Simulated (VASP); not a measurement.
Output of a VASP run:

File OSZICAR:
```
       N       E                     dE             d eps       ncg     rms          rms(c)
DAV:   1     0.838657964717E+02    0.83866E+02   -0.89793E+03   592   0.101E+03
DAV:   2    -0.319502505390E+01   -0.87061E+02   -0.83101E+02   698   0.222E+02
DAV:   3    -0.643674341472E+01   -0.32417E+01   -0.32359E+01   578   0.403E+01
DAV:   4    -0.646106833847E+01   -0.24325E-01   -0.24324E-01   686   0.425E+00
DAV:   5    -0.646137574671E+01   -0.30741E-03   -0.30741E-03   656   0.455E-01    0.303E+00
DAV:   6    -0.604744282871E+01    0.41393E+00   -0.82357E-01   644   0.522E+00    0.199E+00
DAV:   7    -0.601674939552E+01    0.30693E-01   -0.16286E-01   590   0.206E+00    0.123E+00
DAV:   8    -0.601567153936E+01    0.10779E-02   -0.23759E-02   614   0.117E+00    0.202E-01
DAV:   9    -0.601526559543E+01    0.40594E-03   -0.24464E-03   670   0.275E-01    0.108E-01
DAV:  10    -0.601550049254E+01   -0.23490E-03   -0.53662E-04   602   0.137E-01    0.328E-02
DAV:  11    -0.601549586514E+01    0.46274E-05   -0.22049E-05   668   0.356E-02    0.106E-02
DAV:  12    -0.601549635702E+01   -0.49188E-06   -0.32112E-06   582   0.140E-02
   1 F= -.60154964E+01 E0= -.60154964E+01  d E =-.601550E+01
       N       E                     dE             d eps       ncg     rms          rms(c)
DAV:   1    -0.601636205084E+01   -0.86619E-03   -0.15903E-02   560   0.108E+00    0.172E-01
DAV:   2    -0.601563758848E+01    0.72446E-03   -0.15466E-03   560   0.305E-01    0.516E-02
DAV:   3    -0.601554030462E+01    0.97284E-04   -0.35029E-04   560   0.153E-01    0.393E-02
DAV:   4    -0.601553349464E+01    0.68100E-05   -0.11259E-05   660   0.260E-02    0.107E-02
DAV:   5    -0.601553244139E+01    0.10532E-05   -0.20143E-06   368   0.980E-03    0.214E-03
DAV:   6    -0.601553229190E+01    0.14949E-06   -0.21388E-07   280   0.372E-03
   2 F= -.60155323E+01 E0= -.60155323E+01  d E =-.359349E-04
```

File OUTCAR:
```
------------------------ aborting loop because EDIFF is reached ----------------------------------------
  FORCE on cell =-STRESS in cart. coord.  units (eV):
  Direction    XX          YY          ZZ          XY          YZ          ZX
  --------------------------------------------------------------------------------------
  Total        0.0087039      0.0087039      0.0087039      0.0000000      0.0000000     -0.0000000
  in kB        0.2363097      0.2363097      0.2363097      0.0000000      0.0000000     -0.0000000
  external PRESSURE =       0.2363097 kB  Pullay stress =       0.0000000 kB
  volume of cell :       59.01
      direct lattice vectors                 reciprocal lattice vectors
     3.893262768  0.000000000  0.000000000     0.256853970 -0.000000000 -0.000000000
     0.000000000  3.893262768  0.000000000     0.000000000  0.256853970 -0.000000000
     0.000000000  0.000000000  3.893262768    -0.000000000  0.000000000  0.256853970
  FREE ENERGIE OF THE ION-ELECTRON SYSTEM (eV)
  ---------------------------------------------------
  free  energy   TOTEN  =        -6.0155322919 eV

  energy  without entropy=       -6.0155322919  energy(sigma->0) =       -6.01553229

 reached required accuracy - stopping structural energy minimisation
```
(Selected blocks of OUTCAR.)

### POSCAR
```
TlCl
1
    3.8905680988     0.0000000000    -0.0000000000
    0.0000000000     3.8905680988     0.0000000000
    0.0000000000     0.0000000000     3.8905680988
Tl Cl
1 1
Direct
  0.0000000000   0.0000000000   0.0000000000
  0.5000000000   0.5000000000   0.5000000000
```

Task: Reconstruct the remaining input files.

Result: This is not unique; one that fits is the input of the run itself, PBE GGA, plane waves, VASP's PBE PAW potentials (set 64).

### INCAR
```
ALGO  =  Normal
EDIFF  =  1E-6
EDIFFG  =  -0.01
ENCUT  =  400
GGA  =  PE
IBRION  =  2
ISIF  =  3
ISMEAR  =  0
LASPH  =  T
LCHARG  =  F
LMAXMIX  =  4
LREAL  =  F
LWAVE  =  F
NELM  =  100
NSW  =  60
PREC  =  Accurate
SIGMA  =  0.05
SYSTEM  =  TlCl
```

**KPOINTS**
```
kpoints
0
G
 6 6 6
```

POTCAR, in this order: Tl_d Cl (PBE.64 set). Program: vasp_std.

The compound is TlCl in the CsCl type structure. This run relaxes it. Symmetry was kept, so distortions that lower it aren't found. The start is the result of an earlier pass.
